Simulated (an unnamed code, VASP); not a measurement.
## SnPt: VASP beside the unnamed code

Aim: how closely do two programs agree when they are given the same cell, functional and k mesh? The cell is generated by rule, not measured, and may not be a known phase. The cell is taken from a series of runs on this material, whose earlier steps may have relaxed, scaled, displaced or heated it; both programs get it as it stands.

Main program and level: unnamed code; plane waves, with VASP 6.6.1 beside it; PBE.

The structure was built from a prototype and need not be the compound's stable phase.

## 1. Starting point

The structure is cubic, space group Pm-3m (No. 221). The conventional cell has a = 3.381 Å, b = 3.381 Å, c = 3.381 Å, α = 90.00°, β = 90.00°, γ = 90.00°. Pt has 8 Sn at 2.93 Å nearest. Nearest to Sn lie 8 Pt at 2.93 Å. Farther neighbours are not listed.

## 2. The unnamed code: relaxation of cell and atoms, PBE

The unnamed code runs on its default PAW (the set named soft_2) files.

The relaxed volume is the usual yardstick between codes: in a stiff, nearly cubic crystal its relative difference is about their pressure difference at one cell divided by the bulk modulus.

File input.yaml:

```yaml
crystal:
  lattice:
    - [3.3812393281, 0.0, 0.0]
    - [0.0, 3.3812393281, 0.0]
    - [0.0, 0.0, 3.3812393281]
  atoms:
    - { symbol: Pt, position: [0.0, 0.0, 0.0] }
    - { symbol: Sn, position: [0.5, 0.5, 0.5] }
kpoints:
  mp_grid: { grid: [12, 12, 12] }
hamiltonian:
  xc: pbe
scf:
  occupations: { method: methfessel_paxton, width: 0.15 }
output:
  forces: true
  stress: true
  eigenvalues: true
relax:
  adjacent_minimum: "off"
  f_tol: 0.001
  max_steps: 60
  cell: { stress_tol: 0.01 }
```

Launch:

```
$ dft run input.yaml --threads 4 --pin off --max-ram 7168MiB --backend cpu --events-out ev --progress --plain --runs-dir out
```

Numbers of over 12 decimals in the logs are rounded to 6 here.

The log of the run:

```text
Engine: dft, x86_64-unknown-linux-gnu
Pseudopotentials: kind: paw
Pseudopotential: Pt, paw, valence charge 18, recommended cutoff 420 eV (normal), Pt.paw
Pseudopotential: Sn, paw, valence charge 14, recommended cutoff 420 eV (normal), Sn.paw
Functional definition: PBE
  parameter kappa = 0.804
  parameter beta = 0.066725
  exchange = pbe_x(kappa = kappa, mu = beta*pi^2/3)
  correlation = pbe_c(beta = beta)
Crystal: 2 atoms, lattice volume = 38.657 Å³
Basis set: ecut = 420 eV, 739 PW (Γ), exchange–correlation on 48×48×48 points (8 copies of the dense FFT grid, shifted against one another)
Bands: 20, of which v1, the nominal top of the filled ones, is band 16 counted from 1 (15 counted from 0)
Symmetry: 48 space group operations
Space group: Pm-3m (ITA 221), of the structure as read, at distance tolerance 3.4e-5 Å
k-points: 84 of 1728
Non-local potential: Pt, projectors of the file, l = 0: 3, l = 1: 2, l = 2: 2, l = 3: 1
Non-local potential: Sn, projectors of the file, l = 0: 2, l = 1: 2, l = 2: 2, l = 3: 2
PAW form: soft (Blöchl's): semilocal exchange-correlation on the pseudo side does not see the compensation charge
PAW one-centre angular grid: Pt, 590 points (default); XC on 64 Gauss nodes
PAW one-centre angular grid: Sn, 590 points (default); XC on 64 Gauss nodes
Initial density: superposition of atomic densities (neutral atoms: chi_scale 0, normalization atom), corrected by the library's trained network
Initial wavefunctions: pseudopotential atomic-orbital guess
Functional: x = pbe(κ = 0.804, μ = 0.219515), c = pbe(β = 0.066725)
SCF iter   1: F=—  HF=-18547.646184 eV  |F-HF|=—  |Δ(HF+E_count)|=         —  Δρ=2.39e-3  dr2=1.92e-3  ethr=1.77e-3  ⟨swp⟩=5.2  Hψ=7305  notcnv=0
preconditioner: auto → Kerker (q_TF=auto, 2.644 Å⁻¹)  [metal: Δε(μ)=0.034 eV  Ē_g=15.951 eV  σ=0.150 eV  W_gap=0.19  n_scr=18 (ndim 8)  ℏωp=29.3 eV  f_vac=0.000  D(μ)=1.21/eV (n_scr^D=6)]
SCF iter   2: F=—  HF=-18547.645500 eV  |F-HF|=—  |Δ(HF+E_count)|=   6.84e-4  S|Δr|=    0.00e0  Δρ=1.41e-3  dr2=5.17e-4  ethr=6.00e-6  ⟨swp⟩=2.4  Hψ=3075  notcnv=0
SCF iter   3: F=—  HF=-18547.645525 eV  |F-HF|=—  |Δ(HF+E_count)|=   2.44e-5  S|Δr|=    0.00e0  Δρ=3.60e-4  dr2=6.22e-5  ethr=1.62e-6  ⟨swp⟩=2.5  Hψ=2384  notcnv=0
SCF iter   4: F=—  HF=-18547.645510 eV  |F-HF|=—  |Δ(HF+E_count)|=   1.42e-5  S|Δr|=    0.00e0  Δρ=9.78e-5  dr2=3.82e-6  ethr=1.94e-7  ⟨swp⟩=2.0  Hψ=1973  notcnv=0
SCF iter   5: F=—  HF=-18547.645509 eV  |F-HF|=—  |Δ(HF+E_count)|=   9.09e-7  S|Δr|=    0.00e0  Δρ=2.15e-5  dr2=1.31e-7  ethr=1.19e-8  ⟨swp⟩=2.2  Hψ=2602  notcnv=0
SCF iter   6: F=-18547.645509 eV  HF=-18547.645509 eV  |F-HF|=1.89e-10  |Δ(HF+E_count)|=   2.08e-8  S|Δr|=    0.00e0  Δρ=5.23e-6  dr2=7.94e-9  ethr=3.13e-10  ⟨swp⟩=4.9  Hψ=6342  notcnv=0
SCF 1 converged in 6 iterations: F = -18547.645509 eV  dr2 = 7.94e-9
  greatest PAW one-centre occupation: 1.000 electrons in one spin orbital (limit 2), on the Pt atom at site 0 (counted from 0), in its partial waves of l = 0
relax step   1: F+E_penalty+E_count = -18547.64550942 eV  Δ(F+E_penalty+E_count) = +0.000e0 eV  max|allowed force component| = 4.766e-29 eV/Å  Δτ_max = 0.0000 Å  P = -0.041 GPa  Ω = 38.657 Å³  (6 SCF iters, dr2 threshold 1.00e-7 eV, accepted)
[...]
relax step   2: F+E_penalty+E_count = -18547.64552280 eV  Δ(F+E_penalty+E_count) = -1.338e-5 eV  max|allowed force component| = 6.574e-30 eV/Å  Δτ_max = 0.0000 Å  P = +0.066 GPa  Ω = 38.622 Å³  energy of the carried Pulay correction = +1.601e-5 eV  (4 SCF iters, dr2 threshold 4.23e-9 eV, rejected (line search))
[...]
relax step   3: F+E_penalty+E_count = -18547.64551730 eV  Δ(F+E_penalty+E_count) = -7.879e-6 eV  max|allowed force component| = 2.235e-30 eV/Å  Δτ_max = 0.0000 Å  P = +0.000 GPa  Ω = 38.644 Å³  energy of the carried Pulay correction = +6.174e-6 eV  (7 SCF iters, accepted)
[...]
relax step   4: F+E_penalty+E_count = -18547.64551084 eV  Δ(F+E_penalty+E_count) = +6.455e-6 eV  max|allowed force component| = 3.155e-30 eV/Å  Δτ_max = 0.0000 Å  P = +0.000 GPa  Ω = 38.644 Å³  stress off target by 1.16e-4 GPa  SCF on the basis re-selected at this cell (its energy is not comparable with the rows above)  (4 SCF iters)
basis re-selected at this cell: Δ(F+E_penalty+E_count) = +6.455e-6 eV, ΔP = +0.000 GPa vs the last step (what re-selecting the basis moved, of the pressure what is left beyond the Pulay correction that the steps carried, after the strain that the cell walked since its last selection, with what the two solves' SCF thresholds leave and, on support functions, any second-order correction that the steps lacked; it is no m [...]
SCF converged after 4 iterations
Stability not checked: this state was not tested for a lower state beside it, because cold or Methfessel-Paxton smearing, or corrected tetrahedra, fill the levels in a way that the test cannot read (fill_not_monotonic; see scf.lower_state_search)
Free energy (F): -18547.645511 eV
Harris-Foulkes:  -18547.645511 eV  (|F-HF|=3.64e-12)
Internal energy: -18547.644956 eV  (E = F + TS)
E sigma→0 (E₀):  -18547.645372 eV
Entropy (-TS):   -0.000555 eV (-0.277 meV/atom)
Fermi energy:    17.167226 eV
--- Per-component energies (eV) ---
  E_band       = -235.147841
  E_kinetic    = 826.792532
  E_local      = -2422.934946  (includes V_loc(G=0)·N_el)
  E_nonlocal   = 169.128298
  E_hartree    = 1119.269127
  E_xc         = -644.456895
  E_vxc        = -399.152325  (∫ρ·V_xc dr)
  E_paw        = -13592.731512  (= ΣΔE_a)
  E_vpaw       = -647.519856  (= ΣTr[D̂ρ^β])
  E_aug_tail   = 0.000195  (compensation charges beyond the density's cutoff)
  E_ewald      = -4002.711756
  E_smearing   = -0.000555  (= −TS)
  E_closure    = 0.000000  (closes the sum)
  Σ components = -18547.645511   (vs F -18547.645511, Δ=0.00e0)
--- Forces (eV/Å), atoms counted from 1 ---
  atom   1  Pt     0.00000000    -0.00000000    -0.00000000
  atom   2  Sn    -0.00000000     0.00000000     0.00000000
  max |Σ_I F_I| component: 3.16e-30 eV/Å
--- Stress (GPa, compression-positive) ---
        0.000116      -0.000000       0.000000
       -0.000000       0.000116       0.000000
        0.000000      -0.000000       0.000116
  P = ⅓ Tr σ = 0.0001 GPa (0.001 kbar)
--- Band table (eV; the first three rows and the last of 84) ---
  k-point 0: bands = [... 12 lower, 14.8225, 14.8225, 14.8225, 19.1417, 19.1417, 19.1417, 21.6444, 26.2671]
  k-point 1: bands = [... 12 lower, 14.7025, 14.7025, 14.8221, 18.2816, 19.3807, 19.3807, 22.3240, 26.1375]
  k-point 2: bands = [... 12 lower, 14.4162, 14.4162, 14.8210, 16.9463, 20.0244, 20.0244, 23.1403, 25.7992]
  k-point 83: bands = [... 12 lower, 13.2510, 15.6629, 15.6629, 19.3232, 19.3232, 19.3232, 19.3275, 20.6425]
--- Relaxed structure (3 steps of the walk, 2 accepted, 1 SCFs on fresh bases) ---
  F+E_penalty+E_count = -18547.64551084 eV   max|allowed force component| = 3.155e-30 eV/Å   (the final SCF, on the basis selected at the relaxed cell)
  cell:  # Å, volume = 38.6437 Å³
    - [3.380851, 0, 0.0]
    - [0, 3.380851, 0.0]
    - [0.0, 0.0, 3.380851]
  atoms:
    - { symbol: Pt, position: [0, 0, 0] }
    - { symbol: Sn, position: [0.5, 0.5, 0.5] }
```

The job ended after 7.2 s (4 threads of Intel Xeon Platinum 8259CL at 2.50GHz (Skylake/Cascade Lake), shared host).

Reading the cycles: dr2 is the Hartree energy of the density residual (eV), the measure of convergence; HF is the Harris–Foulkes estimate of the energy, which meets the free energy F at convergence.

## 3. VASP: relaxation of cell and atoms, PBE

The same cell, functional, mesh and smearing now go to VASP, with its own data sets.

Lines of VASP's logs that name or quote its potential files are left out.

File INCAR:

```
SYSTEM = SnPt
PREC = Accurate
ENCUT = 500
EDIFF = 1E-07
NELM = 120
ISMEAR = 1
SIGMA = 0.15
LREAL = .FALSE.
ALGO = Normal
GGA = PE
NBANDS = 18
LASPH = .TRUE.
LORBIT = 11
LWAVE = .FALSE.
LCHARG = .FALSE.
ISIF = 3
IBRION = 2
NSW = 80
EDIFFG = -0.005
GGA_COMPAT = .FALSE.
NELMIN = 4
KPAR = 2
```

File POSCAR:

```
SnPt
1.0
    3.3812390000      0.0000000000      0.0000000000
    0.0000000000      3.3812390000      0.0000000000
    0.0000000000      0.0000000000      3.3812390000
Pt Sn
1 1
Direct
    0.0000000000      0.0000000000      0.0000000000
    0.5000001479      0.5000001479      0.5000001479
```

File KPOINTS:

```
Automatic mesh
0
Gamma
12 12 12
0 0 0
```

Potentials, in the order of the species: Pt and Sn_d (PBE family, release 64).

Launch:

```
$ mpirun -np 2 vasp_std
```

The log of the run:

```text
[banner, memory and clock lines left out]
running    2 mpi-ranks, on    1 nodes
 distrk:  each k-point on    1 cores,    2 groups
 distr:  one band on    1 cores,    1 groups

 POSCAR found type information on POSCAR PtSn
 POSCAR found :  2 types and       2 ions
 LDA part: xc-table for (Slater+PW92), standard interpolation
 POSCAR, INCAR and KPOINTS ok, starting setup
 FFT: planning ... GRIDC
 FFT: planning ... GRID_SOFT
 FFT: planning ... GRID
 WAVECAR not read
 entering main loop
       N       E                     dE             d eps       ncg     rms          rms(c)
DAV:   1     0.174016932367E+03    0.17402E+03   -0.12146E+04  3196   0.190E+03
DAV:   2     0.362755524177E+01   -0.17039E+03   -0.16429E+03  3128   0.424E+02
DAV:   3    -0.102775822048E+02   -0.13905E+02   -0.13657E+02  3378   0.104E+02
DAV:   4    -0.105991829323E+02   -0.32160E+00   -0.32111E+00  3380   0.154E+01
DAV:   5    -0.106077327019E+02   -0.85498E-02   -0.85491E-02  3668   0.266E+00    0.667E+00
DAV:   6    -0.104140314984E+02    0.19370E+00   -0.99559E-01  3174   0.674E+00    0.353E+00
DAV:   7    -0.103781464525E+02    0.35885E-01   -0.92993E-02  3860   0.325E+00    0.206E+00
DAV:   8    -0.103671531481E+02    0.10993E-01   -0.29513E-02  3670   0.161E+00    0.274E-01
DAV:   9    -0.103667819652E+02    0.37118E-03   -0.13575E-03  3922   0.559E-01    0.901E-02
DAV:  10    -0.103667695777E+02    0.12387E-04   -0.15413E-04  3802   0.128E-01    0.219E-02
DAV:  11    -0.103667714868E+02   -0.19090E-05   -0.61409E-06  3268   0.246E-02    0.360E-03
DAV:  12    -0.103667719631E+02   -0.47630E-06   -0.77235E-07  3374   0.831E-03    0.144E-03
DAV:  13    -0.103667718691E+02    0.93941E-07   -0.64485E-08  1694   0.234E-03
   1 F= -.10366772E+02 E0= -.10366553E+02  d E =-.103668E+02
 curvature:   0.00 expect dE= 0.000E+00 dE for cont linesearch  0.000E+00
 trial: gam= 0.00000 g(F)=  0.000E+00 g(S)=  0.434E-04 ort = 0.000E+00 (trialstep = 0.100E+01)
 search vector abs. value=  0.434E-04
 bond charge predicted
       N       E                     dE             d eps       ncg     rms          rms(c)
DAV:   1    -0.103676466844E+02   -0.87472E-03   -0.16021E-02  3504   0.177E+00    0.180E-01
DAV:   2    -0.103669011457E+02    0.74554E-03   -0.31258E-03  3214   0.528E-01    0.727E-02
DAV:   3    -0.103667965173E+02    0.10463E-03   -0.25574E-04  4058   0.211E-01    0.333E-02
DAV:   4    -0.103667713658E+02    0.25152E-04   -0.74499E-05  4114   0.129E-01    0.840E-03
DAV:   5    -0.103667719317E+02   -0.56587E-06   -0.41799E-06  3792   0.242E-02    0.267E-03
DAV:   6    -0.103667722842E+02   -0.35252E-06   -0.24997E-07  3230   0.431E-03    0.729E-04
DAV:   7    -0.103667724127E+02   -0.12850E-06   -0.20339E-08  1630   0.145E-03    0.127E-04
DAV:   8    -0.103667724132E+02   -0.44793E-09   -0.67090E-09  1574   0.107E-03
   2 F= -.10366772E+02 E0= -.10366579E+02  d E =-.544042E-06
 trial-energy change:   -0.000001  1 .order    0.000002   -0.000043    0.000048
 step:   0.5202(harm=  0.4775)  dis= 0.00000  next Energy=   -10.366784 (dE=-0.117E-04)
 bond charge predicted
       N       E                     dE             d eps       ncg     rms          rms(c)
DAV:   1    -0.103669869354E+02   -0.21452E-03   -0.36947E-03  3510   0.855E-01    0.864E-02
DAV:   2    -0.103668173484E+02    0.16959E-03   -0.71909E-04  3212   0.254E-01    0.351E-02
DAV:   3    -0.103667927669E+02    0.24581E-04   -0.59033E-05  4044   0.101E-01    0.161E-02
DAV:   4    -0.103667852337E+02    0.75331E-05   -0.17257E-05  4104   0.620E-02    0.406E-03
DAV:   5    -0.103667838276E+02    0.14061E-05   -0.95869E-07  3780   0.116E-02    0.132E-03
DAV:   6    -0.103667835675E+02    0.26012E-06   -0.46813E-08  1624   0.205E-03    0.351E-04
DAV:   7    -0.103667834872E+02    0.80257E-07   -0.18846E-08  1548   0.129E-03
   3 F= -.10366783E+02 E0= -.10366578E+02  d E =-.116181E-04
 curvature:  -0.24 expect dE=-0.175E-06 dE for cont linesearch -0.175E-06
 trial: gam= 0.00000 g(F)=  0.178E-46 g(S)=  0.738E-06 ort =-0.566E-05 (trialstep = 0.904E+00)
 search vector abs. value=  0.738E-06
 reached required accuracy - stopping structural energy minimisation
```

From OUTCAR (step 3):

```text
ion  position               nearest neighbor table
   1  0.000  0.000  0.000-   2 2.93   2 2.93   2 2.93   2 2.93   2 2.93   2 2.93   2 2.93   2 2.93

  LATTYP: Found a simple cubic cell.
 ALAT       =     3.3812390000

 Subroutine GETGRP returns: Found 48 space group operations
 (whereof 48 operations were pure point group operations)

The static configuration has the point symmetry O_h .

 Found     84 irreducible k-points:

   k-points           NKPTS =     84   k-points in BZ     NKDIM =     84   number of bands    NBANDS=     18

   dimension x,y,z NGX =    28 NGY =   28 NGZ =   28
   dimension x,y,z NGXF=    56 NGYF=   56 NGZF=   56

   ENCUT  =  500.0 eV  36.75 Ry    6.06 a.u.   6.16  6.16  6.16*2*pi/ulx,y,z

   NELECT =      24.0000    total number of electrons

 k-points in reciprocal lattice and weights: Automatic mesh
   0.00000000  0.00000000  0.00000000       0.001
   0.08333333  0.00000000  0.00000000       0.003
   0.16666667  0.00000000  0.00000000       0.003
   0.25000000  0.00000000  0.00000000       0.003
   0.33333333  0.00000000  0.00000000       0.003
   0.41666667  0.00000000  0.00000000       0.003
   0.50000000  0.00000000  0.00000000       0.002
   0.08333333  0.08333333  0.00000000       0.007
   0.16666667  0.08333333  0.00000000       0.014
[...]
0.50000000  0.50000000  0.41666667       0.003
   0.50000000  0.50000000  0.50000000       0.001

 average (electrostatic) potential at core
       1 -63.4547       2 -96.8468

 E-fermi :  10.4863

 k-point     1 :       0.0000    0.0000    0.0000
  band No.  band energies     occupation
    ...
      7       6.2835      2.00000
      8       6.2835      2.00000
      9       8.1429      2.00000
     10       8.1429      2.00000
     11       8.1429      2.00000
     12      12.4624     -0.00000
     13      12.4624     -0.00000
     14      12.4624     -0.00000
     15      14.9626      0.00000
     16      19.6066      0.00000
    ...

 k-point     2 :       0.0833    0.0000    0.0000
  band No.  band energies     occupation
    ...
      7       6.2849      2.00000
      8       6.2963      2.00000
      9       8.0230      2.00000
     10       8.0230      2.00000
     11       8.1425      2.00000
     12      11.6014     -0.00000
     13      12.7014     -0.00000
     14      12.7014     -0.00000
     15      15.6433      0.00000
     16      19.4759      0.00000
    ...

 k-point     3 :       0.1667    0.0000    0.0000
  band No.  band energies     occupation
    ...
      8       6.3315      2.00000
      9       7.7368      2.00000
     10       7.7368      2.00000
     11       8.1413      2.00000
     12      10.2654      2.05771
     13      13.3454     -0.00000
     14      13.3454     -0.00000
     15      16.4610      0.00000
     16      19.1352      0.00000
     17      21.3215      0.00000
    ...

  Total        0.0031928      0.0031928      0.0031928      0.0000000     -0.0000000      0.0000000
  in kB        0.1324512      0.1324512      0.1324512      0.0000000     -0.0000000      0.0000000
  external PRESSURE =       0.1324512 kB  Pullay stress =       0.0000000 kB

  energy-cutoff  :      500.00
  volume of cell :       38.62
      direct lattice vectors                 reciprocal lattice vectors
     3.380199618 -0.000000000  0.000000000     0.295840516  0.000000000  0.000000000
    -0.000000000  3.380199618  0.000000000     0.000000000  0.295840516  0.000000000
    -0.000000000 -0.000000000  3.380199618    -0.000000000 -0.000000000  0.295840516

 POSITION                                       TOTAL-FORCE (eV/Angst)
 -----------------------------------------------------------------------------------
      0.00000      0.00000      0.00000        -0.000000     -0.000000      0.000000
      1.69010      1.69010      1.69010         0.000000      0.000000      0.000000
 -----------------------------------------------------------------------------------
    total drift:                               -0.000215     -0.000215     -0.000215

  FREE ENERGIE OF THE ION-ELECTRON SYSTEM (eV)
  ---------------------------------------------------
  free  energy   TOTEN  =       -10.3667834872 eV

  energy  without entropy=      -10.3661678744  energy(sigma->0) =      -10.36657828

 reached required accuracy - stopping structural energy minimisation

 total charge
# of ion       s       p       d       tot
------------------------------------------
    1        0.613   0.374   8.214   9.201
    2        1.183   0.980  10.049  12.212
--------------------------------------------------
tot          1.797   1.354  18.263  21.413

[... 3 further parts left out ...]
```

## 4. Side by side

Known differences besides the potentials themselves: the data sets hold 32 valence electrons in the unnamed code (on its default PAW (the set named soft_2) files) and 24 in VASP; the cutoff is 420 eV in the unnamed code and 500 eV in VASP; the unnamed code adds a Pulay correction to the stress that steers its cell, VASP none. Total energies have different zeros and are not compared.

Compared:

```csv
quantity,unnamed code,VASP,difference
volume (Å³),38.64,38.62,+0.06 %
"edge a after relaxation, in the typed setting (Å)",3.381,3.380,+0.02 %
```

## 5. Results

| Quantity | Value |
| --- | --- |
| difference in volume (relaxation of cell and atoms, PBE) | 0.058 % |

**Reading.** The difference in volume is 0.058 % (relaxation of cell and atoms, PBE), within the 1.2 % picked in this series as the mark of a large difference, as far as the stopping tolerances let one tell. The data sets hold unlike numbers of valence electrons (32 in the unnamed code and 24 in VASP), so part of the differences may come from the potentials. 1 further pair of this series is not shown here. Such differences can come from data sets, numerical settings and the points named under the comparisons, not from the functional's error against experiment.

[Lines on the potential files, build, host, timing and source positions are cut from VASP's logs without a mark.]

[Logs are printed without paths, hosts, clocks, repeated set-up lines and the standing remarks that a program may print on its own settings, such as how far it seeks lower states.]

[Hosts, paths, dates, database ids (printed as entryN), source tags and the programs' standing remarks are cut or masked in the printed files.]

[VASP runs that did not converge can be left out without a line of their own.]
